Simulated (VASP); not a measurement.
# CdS (Imm2) in VASP: single point with PBE

Aim: the single point of CdS with PBE.

All numbers are computed with VASP 6.6.1; they aren't measurements. Logs are shortened: lines on timing, memory, paths and dates and some standing lists are left out, and cuts for length are marked.

### Step 1. The cell of the first run

The structure is orthorhombic, space group Imm2 (No. 44). Conventional cell: a = 4.113 Å, b = 4.279 Å, c = 6.052 Å, α = 90.00°, β = 90.00°, γ = 90.00°. Within 3.4 Å of Cd (site symmetry mm2) lie 4 S at 2.58 to 2.59 Å. S (site symmetry mm2) has 4 Cd at 2.58 to 2.59 Å within 3.4 Å.

### Step 2. Single point, PBE

File INCAR:

```
PREC     = Accurate       # precision mode
ENCUT    = 520            # plane-wave cutoff, eV
EDIFF    = 1E-7           # SCF threshold, eV
ISMEAR   = 0              # smearing method
SIGMA    = 0.01           # smearing width, eV
LREAL    = False          # projectors in reciprocal space
LASPH    = True           # aspherical terms in the spheres
NELM     = 80             # most SCF steps
ALGO     = Normal         # electronic algorithm
ISIF     = 2              # what is computed and relaxed
LWAVE    = False          # write WAVECAR
LCHARG   = False          # write CHGCAR
GGA      = PE             # functional
NBANDS   = 26             # bands
```

File KPOINTS:

```
Automatic mesh
0
Gamma
  10 8 12
```

File POSCAR:

```
CdS
1.0
    4.2794102397      0.0000000000      0.0000000000
    0.0000000000      6.0520000000      0.0000000000
    0.0000000000      0.0000000000      4.1128699945
Cd S
2 2
Direct
    0.0000000000     -0.0037178388      0.0000000000
    0.5000000000      0.4962821612      0.5000000000
    0.5000000000      0.7537178388      0.0000000000
    0.0000000000      0.2537178388      0.5000000000
```

Potentials or basis: VASP PAW PBE potentials, release 64 (Cd, S).

Command:

```sh
> cat potpaw_PBE.64/Cd/POTCAR potpaw_PBE.64/S/POTCAR > POTCAR
> mpirun -np 1 vasp_std > vasp.out
```

OUTCAR:

```text
PREC = Accurate
   ENCUT = 520
   EDIFF = 1E-7
   ISMEAR = 0
   LREAL = False
   LASPH = True
   NELM = 80
   ISIF = 2
   GGA = PE

 ion  position               nearest neighbor table
   1  0.000  0.996  0.000-   4 2.58   4 2.58   3 2.59   3 2.59
   2  0.500  0.496  0.500-   3 2.58   3 2.58   4 2.59   4 2.59
   3  0.500  0.754  0.000-   2 2.58   2 2.58   1 2.59   1 2.59
   4  0.000  0.254  0.500-   1 2.58   1 2.58   2 2.59   2 2.59

  LATTYP: Found a simple orthorhombic cell.
 ALAT       =     4.1128699945
 B/A-ratio  =     1.0404924652
 C/A-ratio  =     1.4714785559

  Lattice vectors:

 A1 = (   0.0000000000,   0.0000000000,   4.1128699945)
 A2 = (   4.2794102397,   0.0000000000,   0.0000000000)
 A3 = (   0.0000000000,   6.0520000000,   0.0000000000)

Analysis of symmetry for initial positions (statically):
=====================================================================
 Subroutine PRICEL returns following result:

  LATTYP: Found a body centered orthorhombic cell.
 ALAT       =     4.1128699945
 B/A-ratio  =     1.0404924652
 C/A-ratio  =     1.4714785559

  Lattice vectors:

 A1 = (  -2.1397051198,  -3.0260000000,  -2.0564349972)
 A2 = (   2.1397051198,  -3.0260000000,   2.0564349972)
 A3 = (  -2.1397051198,   3.0260000000,   2.0564349972)

   2 primitive cells build up your supercell.

 Routine SETGRP: Setting up the symmetry group for a
 simple orthorhombic supercell.

 Subroutine GETGRP returns: Found  4 space group operations
 (whereof  4 operations were pure point group operations)
 out of a pool of  8 trial point group operations.

The static configuration has the point symmetry C_2v.

Analysis of symmetry for dynamics (positions and initial velocities):
=====================================================================
 Subroutine PRICEL returns following result:

  LATTYP: Found a body centered orthorhombic cell.
 ALAT       =     4.1128699945
 B/A-ratio  =     1.0404924652
 C/A-ratio  =     1.4714785559

  Lattice vectors:

 A1 = (  -2.1397051198,  -3.0260000000,  -2.0564349972)
 A2 = (   2.1397051198,  -3.0260000000,   2.0564349972)
 A3 = (  -2.1397051198,   3.0260000000,   2.0564349972)

   2 primitive cells build up your supercell.

 Routine SETGRP: Setting up the symmetry group for a
 simple orthorhombic supercell.

 Subroutine GETGRP returns: Found  4 space group operations
 (whereof  4 operations were pure point group operations)
 out of a pool of  8 trial point group operations.

The dynamic configuration has the point symmetry C_2v.

 Subroutine INISYM returns: Found  4 space group operations
 (whereof  4 operations are pure point group operations),
 and found     2 'primitive' translations

----------------------------------------------------------------------------------------

                                     Primitive cell

  volume of cell :      53.2596

  direct lattice vectors                    reciprocal lattice vectors
    -2.139705120 -3.026000000 -2.056434997    -0.233677059 -0.165234633  0.000000000
     2.139705120 -3.026000000  2.056434997     0.000000000 -0.165234633  0.243139219
    -2.139705120  3.026000000  2.056434997    -0.233677059  0.000000000  0.243139219

  length of vectors
     4.238388715  4.238388715  4.238388715     0.286194780  0.293971366  0.337226405

  position of ions in fractional coordinates (direct lattice)
     0.003717839  0.003717839  0.000000000
     0.746282161  0.246282161  0.500000000

  ion indices of the primitive-cell ions
   primitive index   ion index
                 1           1
                 2           3

----------------------------------------------------------------------------------------

 KPOINTS: Automatic mesh

Automatic generation of k-mesh.
 Grid dimensions read from file:
 generate k-points for:   10    8   12

 Generating k-lattice:

  Cartesian coordinates                     Fractional coordinates (reciprocal lattice)
     0.023367706  0.000000000  0.000000000     0.100000000  0.000000000  0.000000000
     0.000000000  0.020654329  0.000000000     0.000000000  0.125000000  0.000000000
     0.000000000  0.000000000  0.020261602     0.000000000  0.000000000  0.083333333

  Length of vectors
     0.023367706  0.020654329  0.020261602

  Shift w.r.t. Gamma in fractional coordinates (k-lattice)
     0.000000000  0.000000000  0.000000000

 Subroutine IBZKPT returns following result:
 ===========================================

 Found    210 irreducible k-points:

 Following reciprocal coordinates:
            Coordinates               Weight
  0.000000  0.000000  0.000000      1.000000
  0.100000  0.000000  0.000000      2.000000
  0.200000  0.000000  0.000000      2.000000
  0.300000  0.000000  0.000000      2.000000
  0.400000  0.000000  0.000000      2.000000
  0.500000  0.000000  0.000000      1.000000
[... 16 lines left out ...]
  0.400000  0.375000  0.000000      4.000000
  0.500000  0.375000  0.000000      2.000000
 [... further k-points ...]
   k-points           NKPTS =    210   k-points in BZ     NKDIM =    210   number of bands    NBANDS=     26
   number of dos      NEDOS =    301   number of ions     NIONS =      4
   total plane-waves  NPLWV =  49152
   dimension x,y,z NGX =    32 NGY =   48 NGZ =   32
   dimension x,y,z NGXF=    64 NGYF=   96 NGZF=   64
   ions per type =               2   2
   NGX,Y,Z   is equivalent  to a cutoff of  12.43, 13.19, 12.93 a.u.
   NGXF,Y,Z  is equivalent  to a cutoff of  24.86, 26.37, 25.87 a.u.
 SYSTEM =  unknown system
   PREC   = accura    normal or accurate (medium, high low for compatibility)
   ISTART =      0    job   : 0-new  1-cont  2-samecut
   ICHARG =      2    charge: 1-file 2-atom 10-const
   ISPIN  =      1    spin polarized calculation?
   LNONCOLLINEAR =      F non collinear calculations
   LSORBIT =      F    spin-orbit coupling
   LASPH  =      T    aspherical Exc in radial PAW
   ENCUT  =  520.0 eV  38.22 Ry    6.18 a.u.   7.96 11.25  7.65*2*pi/ulx,y,z
   NELM   =     80;   NELMIN=  2; NELMDL= -5     # of ELM steps
   EDIFF  = 0.1E-06   stopping-criterion for ELM
   LREAL  =      F    real-space projection
   EDIFFG = 0.1E-05   stopping-criterion for IOM
   NSW    =      0    number of steps for IOM
   IBRION =     -1    ionic relax: 0-MD 1-quasi-New 2-CG
   NFREE  =      0    steps in history (QN), initial steepest desc. (CG)
   ISIF   =      2    stress and relaxation
   ISYM   =      2    0-nonsym 1-usesym 2-fastsym
   POTIM  = 0.5000    time-step for ionic-motion
   TEBEG  =    0.0;   TEEND  =   0.0 temperature during run
   PSTRESS=    0.0 pullay stress
   NELECT =      36.0000    total number of electrons
   NUPDOWN=      -1.0000    fix difference up-down
   EMIN   =  10.00;   EMAX   =-10.00  energy-range for DOS
   EFERMI =   0.00;   METHOD = LEGACY
   ISMEAR =     0;   SIGMA  =   0.01  broadening in eV -4-tet -1-fermi 0-gaus
   EFERMI_NEDOS =   21; number of points for ismear=-14 and -15
   IALGO  =     38    algorithm
   IMIX   =      4    mixing-type and parameters
     AMIX     =   0.40;   BMIX     =  1.00
     AMIX_MAG =   1.60;   BMIX_MAG =  1.00
  volume/ion in A,a.u.               =      26.63       179.71
  Fermi-wavevector in a.u.,A,eV,Ry     =   1.140337  2.154924 17.692574  1.300368
  Thomas-Fermi vector in A             =   2.277039
   LORBIT       =      0    0 simple, 1 ext, 2 COOP (PROOUT), +10 PAW based schemes
   GGA     = PE    functional components
   LHFCALC =     F    Hartree Fock is set to
   AEXX    =    0.0000 exact exchange contribution
   IVDW    =     0    specifies the selected vdW correction
   LEPSILON=     F    determine dielectric tensor
   LRPA    =     F    only Hartree local field effects (RPA)
 non-spin polarized calculation
 Gauss-broadening in eV      SIGMA  =   0.01
  energy-cutoff  :      520.00
  volume of cell :      106.52
 maximum number of plane-waves:      2892
 NGX is ok and might be reduce to    32
   NGX = 15   NGY = 23   NGZ = 15

 number of electron      35.9999998 magnetization

 Free energy of the ion-electron system (eV)
  ---------------------------------------------------
  ext. energy  EPLUGINS =         0.00000000
  ---------------------------------------------------
  free energy    TOTEN  =       -12.27503858 eV

  energy without entropy =      -12.27503858  energy(sigma->0) =      -12.27503858

 E-fermi :   0.9100     XC(G=0):  -8.8241

 val. band max:        0.8270015382   @ k =   0.0000   0.0000   0.0000
 cond. band min:       1.7126770363   @ k =   0.0000   0.0000   0.0000
 fundamental gap:      0.8856754981
 Fermi energy:         0.9099954027

 k-point     1 :       0.0000    0.0000    0.0000
  band No.  band energies     occupation
      1     -11.2231      2.00000
      2     -10.7557      2.00000
      3      -6.7743      2.00000
      4      -6.7689      2.00000
      5      -6.7535      2.00000
      6      -6.5704      2.00000
[... 18 lines left out ...]
     25       9.5617      0.00000
     26      11.0616      0.00000

 k-point     2 :       0.1000    0.0000    0.0000
  band No.  band energies     occupation
      1     -11.2007      2.00000
      2     -10.7566      2.00000
      3      -6.7636      2.00000
      4      -6.7495      2.00000
      5      -6.7473      2.00000
      6      -6.5710      2.00000
[... 18 lines left out ...]
     25       9.4427      0.00000
     26      10.7849      0.00000

 k-point     3 :       0.2000    0.0000    0.0000
  band No.  band energies     occupation
      1     -11.1387      2.00000
      2     -10.7620      2.00000
      3      -6.7342      2.00000
      4      -6.7296      2.00000
      5      -6.6894      2.00000
      6      -6.5837      2.00000
[... 18 lines left out ...]
     25       9.1997      0.00000
     26      10.1036      0.00000

 k-point     4 :       0.3000    0.0000    0.0000
  band No.  band energies     occupation
      1     -11.0511      2.00000
      2     -10.7786      2.00000
      3      -6.7021      2.00000
      4      -6.6985      2.00000
      5      -6.6056      2.00000
      6      -6.5816      2.00000
[... 18 lines left out ...]
     25       8.7348      0.00000
     26       9.4465      0.00000
[... 496 lines left out ...]
      1     -10.9642      2.00000
      2     -10.8597      2.00000
      3      -6.6948      2.00000
      4      -6.6738      2.00000
      5      -6.6537      2.00000
      6      -6.6188      2.00000
[... 18 lines left out ...]
     25       8.0600      0.00000
     26       8.5609      0.00000

 k-point    23 :       0.4000    0.3750    0.0000
  band No.  band energies     occupation
      1     -10.9101      2.00000
      2     -10.8554      2.00000
      3      -6.6813      2.00000
      4      -6.6668      2.00000
      5      -6.6631      2.00000
      6      -6.6387      2.00000
[... 18 lines left out ...]
     25       8.0914      0.00000
     26       8.2100      0.00000

 k-point    24 :       0.5000    0.3750    0.0000
  band No.  band energies     occupation
      1     -10.8716      2.00000
      2     -10.8716      2.00000
      3      -6.6708      2.00000
      4      -6.6708      2.00000
      5      -6.6553      2.00000
      6      -6.6553      2.00000
[... 18 lines left out ...]
     25       8.0086      0.00000
     26       8.0086      0.00000

 [... further k-points ...]
[... 5 lines left out ...]
  --------------------------------------------------------------------------------------
  -------------------------------------------------------------------------------------
  Total       -1.2303304     -0.8149752      0.1660948      0.0000000      0.0000000      0.0000000
  in kB      -18.5056574    -12.2582126      2.4982664      0.0000000      0.0000000      0.0000000
  external PRESSURE =      -9.4218679 kB  Pullay stress =       0.0000000 kB

 VOLUME and BASIS-vectors are now :
 -----------------------------------------------------------------------------
  energy-cutoff  :      520.00
  volume of cell :      106.52
      direct lattice vectors                 reciprocal lattice vectors
     4.279410240  0.000000000  0.000000000     0.233677059  0.000000000  0.000000000
     0.000000000  6.052000000  0.000000000     0.000000000  0.165234633  0.000000000
     0.000000000  0.000000000  4.112869994     0.000000000  0.000000000  0.243139219

 POSITION                                       TOTAL-FORCE (eV/Angst)
 -----------------------------------------------------------------------------------
      0.00000      6.02950      0.00000        -0.000000     -0.004300      0.000000
      2.13971      3.00350      2.05643         0.000000     -0.004300      0.000000
      2.13971      4.56150      0.00000        -0.000000      0.004300      0.000000
      0.00000      1.53550      2.05643        -0.000000      0.004300      0.000000
 -----------------------------------------------------------------------------------
    total drift:                                0.000000     -0.000604     -0.000002

  FREE ENERGIE OF THE ION-ELECTRON SYSTEM (eV)
  ---------------------------------------------------
  free  energy   TOTEN  =       -12.2750385777 eV

  energy  without entropy=      -12.2750385777  energy(sigma->0) =      -12.27503858
```

It took 6.4 min on 1 thread of Intel Xeon Platinum 8488C (Sapphire Rapids), shared host; peak memory 0.57 GiB.

Results:

```yaml
Free_energy: -12.2750 eV
Pressure: -0.9 GPa
Largest_force: 0.004 eV/Å
Band_gap_on_the_k_mesh: 0.89 eV
```

Forces in eV/Å, atoms in the order of the input:
```
Cd   0.000 -0.004  0.000
Cd   0.000 -0.004  0.000
S    0.000  0.004  0.000
S    0.000  0.004  0.000
```

Stress tensor (GPa, compression positive):
```
-1.85  0.00  0.00
 0.00 -1.23  0.00
 0.00  0.00  0.25
```

A k mesh can miss the band edges. As with any semilocal functional, this PBE gap is likely too small.
